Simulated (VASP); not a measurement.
A convergence study with VASP on Cd (hcp): a few settings are varied, all else stays as given below, so the limit is that of these other settings. The cell's lengths are 1 % over those of the tabulated start and one atom is moved, so it is off equilibrium.

```
CELL_PARAMETERS angstrom
      1.50490    -2.60656     0.00000
      1.50490     2.60656     0.00000
      0.00000     0.00000     5.67620
ATOMIC_POSITIONS crystal
  Cd 0.33333 0.66667 0.25000
  Cd 0.68680 0.35347 0.75000
```

Method: PBE GGA, VASP's PBE PAW potentials (set 64) (plane waves; VASP 6.6.1). The last row used: ADDGRID = .TRUE., 500 eV cut-off, 16×16×7 Γ-centred mesh, first-order Methfessel-Paxton smearing of 0.10 eV, potentials Cd.

| setting | E (eV/atom) | pressure (GPa) | largest force (eV/Å) | plane waves |
|---|---|---|---|---|
| ADDGRID = unset, ENCUT = 200, PREC = Low | -0.0899 | -109.15 | 0.033 | 301 |
| ADDGRID = unset, ENCUT = 200, PREC = Normal | -0.0899 | -108.97 | 0.032 | 301 |
| ADDGRID = .TRUE., ENCUT = 200, PREC = Normal | ___ | ___ | 0.034 | 301 |
| ADDGRID = .TRUE., ENCUT = 200, PREC = Accurate | -0.0562 | -110.06 | 0.034 | 301 |
| ADDGRID = unset, ENCUT = 300, PREC = Low | -0.7477 | 1.30 | 0.014 | 568 |
| ADDGRID = unset, ENCUT = 300, PREC = Normal | ___ | ___ | 0.016 | 568 |
| ADDGRID = .TRUE., ENCUT = 300, PREC = Normal | -0.7455 | 1.37 | 0.016 | 568 |
| ADDGRID = .TRUE., ENCUT = 300, PREC = Accurate | -0.7455 | 1.36 | 0.016 | 568 |
| ADDGRID = unset, ENCUT = 400, PREC = Low | -0.7448 | 0.43 | 0.014 | 831 |
| ADDGRID = unset, ENCUT = 400, PREC = Normal | -0.7429 | 0.52 | 0.016 | 831 |
| ADDGRID = .TRUE., ENCUT = 400, PREC = Normal | -0.7429 | 0.51 | 0.016 | 831 |
| ADDGRID = .TRUE., ENCUT = 400, PREC = Accurate | -0.7429 | 0.51 | 0.016 | 831 |
| ADDGRID = unset, ENCUT = 500, PREC = Low | -0.7453 | 1.31 | 0.022 | 1172 |
| ADDGRID = unset, ENCUT = 500, PREC = Normal | -0.7440 | 1.40 | 0.016 | 1172 |
| ADDGRID = .TRUE., ENCUT = 500, PREC = Normal | -0.7440 | 1.40 | 0.016 | 1172 |
| ADDGRID = .TRUE., ENCUT = 500, PREC = Accurate | -0.7440 | 1.40 | 0.016 | 1172 |

Q: Some entries are withheld; supply them.

A: 
- ADDGRID = .TRUE., ENCUT = 200, PREC = Normal, E (eV/atom): -0.0897
- ADDGRID = .TRUE., ENCUT = 200, PREC = Normal, pressure (GPa): -109.03
- ADDGRID = unset, ENCUT = 300, PREC = Normal, E (eV/atom): -0.7456
- ADDGRID = unset, ENCUT = 300, PREC = Normal, pressure (GPa): 1.34

Left out are rungs that failed or repeat a setting and relaxations that didn't move; long series are thinned to 24 rows.

The compound is Cd in the hcp structure. The cell was not relaxed at this level, it is distorted from the ideal structure.
